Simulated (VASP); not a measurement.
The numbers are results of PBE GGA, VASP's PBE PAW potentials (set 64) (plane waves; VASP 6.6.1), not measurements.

A VASP calculation is set up with these files.

POSCAR:
```
GaN
1
    1.6095764798    -2.7878682026     0.0000000000
    1.6095764798     2.7878682026     0.0000000000
    0.0000000000     0.0000000000     5.2396186207
Ga N
2 2
Direct
  0.6666670000   0.3333330000   0.5000411912
  0.3333330000   0.6666670000   0.0000411912
  0.6756344254   0.3243655746   0.8769588088
  0.3333330000   0.6666670000   0.3769588088
```

### INCAR
```
# general
SYSTEM   =  GaN
PREC     =  Accurate
ENCUT    =  600
LREAL    =  .FALSE.
LASPH    =  .TRUE.

# electronic loop
EDIFF    =  1E-7
NELM     =  100
ALGO     =  Normal
LMAXMIX  =  4

# smearing
ISMEAR   =  0
SIGMA    =  0.05

# functional
GGA      =  PE

# ions
ISIF     =  2

# output
LWAVE    =  .FALSE.
LCHARG   =  .FALSE.
```

**KPOINTS**
```
kpoints
0
gamma
  8 8 4
0 0 0
```

POTCAR, in this order: Ga_d N (PBE.64 set). Program: vasp_std.

The run wrote:

File OSZICAR:
```
       N       E                     dE             d eps       ncg     rms          rms(c)
DAV:   1     0.299213286335E+03    0.29921E+03   -0.19988E+04  3504   0.329E+03
DAV:   2     0.118232810840E+02   -0.28739E+03   -0.27830E+03  3772   0.574E+02
DAV:   3    -0.265328679549E+02   -0.38356E+02   -0.37847E+02  3930   0.166E+02
DAV:   4    -0.282235103857E+02   -0.16906E+01   -0.16860E+01  4842   0.366E+01
DAV:   5    -0.282490989285E+02   -0.25589E-01   -0.25576E-01  3790   0.417E+00    0.108E+01
DAV:   6    -0.242127143248E+02    0.40364E+01   -0.15370E+01  6222   0.573E+01    0.307E+00
DAV:   7    -0.243380674892E+02   -0.12535E+00   -0.17261E+00  3714   0.119E+01    0.267E+00
DAV:   8    -0.243392230727E+02   -0.11556E-02   -0.30366E-01  5566   0.850E+00    0.910E-01
DAV:   9    -0.243147419437E+02    0.24481E-01   -0.12366E-01  6110   0.592E+00    0.349E-01
DAV:  10    -0.243157968709E+02   -0.10549E-02   -0.65025E-03  4116   0.907E-01    0.158E-01
DAV:  11    -0.243157254444E+02    0.71426E-04   -0.15875E-03  5256   0.732E-01    0.312E-02
DAV:  12    -0.243157400877E+02   -0.14643E-04   -0.19156E-04  3846   0.109E-01    0.165E-02
DAV:  13    -0.243157399285E+02    0.15923E-06   -0.22078E-05  4754   0.114E-01    0.574E-03
DAV:  14    -0.243157405010E+02   -0.57248E-06   -0.37663E-06  4494   0.301E-02    0.883E-04
DAV:  15    -0.243157404815E+02    0.19512E-07   -0.28596E-07  3484   0.831E-03
   1 F= -.24315740E+02 E0= -.24315740E+02  d E =-.272568E-13
```

OUTCAR:
```
------------------------ aborting loop because EDIFF is reached ----------------------------------------
  FORCE on cell =-STRESS in cart. coord.  units (eV):
  Direction    XX          YY          ZZ          XY          YZ          ZX
  --------------------------------------------------------------------------------------
  Total        0.4036065     -0.3811678      0.0477591      0.0000000     -0.2023587      0.0000000
  in kB       13.7516621    -12.9871323      1.6272472      0.0000000     -6.8947575      0.0000000
  external PRESSURE =       0.7972590 kB  Pullay stress =       0.0000000 kB
  volume of cell :       47.02
      direct lattice vectors                 reciprocal lattice vectors
     1.609576480 -2.787868203  0.000000000     0.310640722 -0.179348507  0.000000000
     1.609576480  2.787868203  0.000000000     0.310640722  0.179348507  0.000000000
     0.000000000  0.000000000  5.239618621     0.000000000  0.000000000  0.190853585
 POSITION                                       TOTAL-FORCE (eV/Angst)
 -----------------------------------------------------------------------------------
      1.60958     -0.92929      2.62003         0.000000     -0.052150      0.008306
      1.60958      0.92929      0.00022         0.000000     -0.480634      0.030102
      1.60958     -0.97929      4.59493         0.000000      0.561977     -0.035927
      1.60958      0.92929      1.97512         0.000000     -0.029193     -0.002481
 -----------------------------------------------------------------------------------
    total drift:                                0.000000     -0.000108      0.000059
  FREE ENERGIE OF THE ION-ELECTRON SYSTEM (eV)
  ---------------------------------------------------
  free  energy   TOTEN  =       -24.3157404815 eV

  energy  without entropy=      -24.3157404815  energy(sigma->0) =      -24.31574048
```
(Selected blocks of OUTCAR.)

The compound is GaN in the wurtzite structure. This cell was strained or had an atom moved on purpose.
